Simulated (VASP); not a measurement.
A convergence study with VASP on WSi2 (MoSi2 type): one setting is varied, all else stays as given below, so the limit is that of these other settings. The cell's lengths are 1 % over those of the tabulated start and one atom is moved, so it is off equilibrium.

```
WSi2
1.0
   -1.62105     1.62105     3.95415
    1.62105    -1.62105     3.95415
    1.62105     1.62105    -3.95415
Si W
2 1
Direct
  0.66500   0.66500   0.00000
  0.33500   0.33500   0.00000
  0.00000   0.01869   0.01869
```

Calculation: PBE GGA, VASP's PBE PAW potentials (set 64) (plane waves; VASP 6.6.1). The tightest run used: 1000 eV cut-off, 15×15×15 Γ-centred mesh, first-order Methfessel-Paxton smearing of 0.10 eV, potentials Si W_sv.

Problem. The settings run are ENCUT = 150; ENCUT = 200; ENCUT = 250; ENCUT = 300; ENCUT = 350; ENCUT = 400; ENCUT = 450; ENCUT = 500; ENCUT = 550; ENCUT = 600; ENCUT = 650; ENCUT = 700; ENCUT = 750; ENCUT = 800; ENCUT = 850; ENCUT = 1000. From which on does the energy per atom stay within 0.01 eV/atom of the tightest run?

Solution. From ENCUT = 300 on: it is off by 0.0057 there and by no more than 0.01 in any finer run, while ENCUT = 250 is off by 0.0141.
| setting | E (eV/atom) | pressure (GPa) | largest force (eV/Å) | plane waves | difference judged (eV/atom) |
|---|---|---|---|---|---|
| ENCUT = 150 | -8.1804 | -42.63 | 0.587 | 184 | 0.0839 |
| ENCUT = 200 | -8.2280 | -5.46 | 0.567 | 279 | 0.0363 |
| ENCUT = 250 | -8.2502 | -2.94 | 0.584 | 382 | 0.0141 |
| ENCUT = 300 | -8.2585 | -2.96 | 0.585 | 507 | 0.0057 |
| ENCUT = 350 | -8.2625 | -2.64 | 0.584 | 631 | 0.0018 |
| ENCUT = 400 | -8.2639 | -2.48 | 0.583 | 775 | 0.0004 |
| ENCUT = 450 | -8.2641 | -2.45 | 0.583 | 924 | 0.0001 |
| ENCUT = 500 | -8.2641 | -2.45 | 0.583 | 1071 | 0.0001 |
| ENCUT = 550 | -8.2641 | -2.44 | 0.582 | 1235 | 0.0001 |
| ENCUT = 600 | -8.2642 | -2.42 | 0.582 | 1416 | 0.0000 |
| ENCUT = 650 | -8.2643 | -2.41 | 0.582 | 1621 | 0.0000 |
| ENCUT = 700 | -8.2643 | -2.41 | 0.582 | 1763 | 0.0000 |
| ENCUT = 750 | -8.2643 | -2.41 | 0.582 | 1959 | 0.0000 |
| ENCUT = 800 | -8.2643 | -2.41 | 0.582 | 2170 | 0.0000 |
| ENCUT = 850 | -8.2643 | -2.41 | 0.582 | 2358 | 0.0000 |
| ENCUT = 1000 | -8.2643 | -2.40 | 0.582 | 3033 | 0.0000 |

Left out are rungs that failed or repeat a setting and relaxations that didn't move; long series are thinned to 24 rows.

The compound is WSi2 in the MoSi2 type structure. The cell was not relaxed at this level, it is distorted from the ideal structure.
